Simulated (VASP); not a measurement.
VASP runs on Re (hcp) share one base input (PBE GGA, plane waves, VASP's PBE PAW potentials (set 64)) and change the settings named in each case.

INCAR:
```
# general
SYSTEM   =  Re
PREC     =  Accurate
ENCUT    =  550
LREAL    =  .FALSE.
LASPH    =  .TRUE.

# electronic loop
EDIFF    =  1E-7
NELM     =  100
ALGO     =  Normal
LMAXMIX  =  6

# smearing
ISMEAR   =  1
SIGMA    =  0.1

# functional
GGA      =  PE

# ions
ISIF     =  2

# output
LWAVE    =  .FALSE.
LCHARG   =  .FALSE.
```

### KPOINTS
```
Automatic mesh
0
Gamma
13 13 7
0 0 0
```

File POSCAR:
```
Re
1
    1.3800000000    -2.3902300000     0.0000000000
    1.3800000000     2.3902300000     0.0000000000
    0.0000000000     0.0000000000     4.4600000000
Re
2
Direct
  0.3333330000   0.6666670000   0.2500000000
  0.6666670000   0.3333330000   0.7500000000
```

POTCAR, in this order: Re (PBE.64 set). Program: vasp_std.

```tsv
change	E (eV/atom)	P (GPa)	−TS (eV)	electronic steps
base run (not converged, energy diverged)	-670223.4904	-	-0.0007	100
NBANDS = 8, NEDOS = 601 (not converged)	-12.5556	10.14	-0.0003	100
NBANDS = 9, NEDOS = 601 (not converged)	-12.5598	7.70	-0.0006	100
NBANDS = 11, NEDOS = 601	-12.4219	5.54	-0.0006	13
NBANDS = 15, NEDOS = 601	-12.4219	5.54	-0.0006	14
NBANDS = 23, NEDOS = 601 (crashed)	-	-	-	51
NBANDS = 39, NEDOS = 601 (crashed)	-	-	-	48
NBANDS = 71, NEDOS = 601	-12.4219	5.54	-0.0006	14
NBANDS = 135, NEDOS = 601	-12.4219	5.54	-0.0006	14
```

The four converged runs, with 11 to 135 bands, agree in energy and pressure. The runs that stopped unconverged after 100 steps give no usable energy or pressure, and their lower energies don't mean a better ground state. The two crashes don't show that 23 or 39 bands are unsuitable in themselves.

The compound is Re in the hcp structure. The cell was not relaxed at this level.
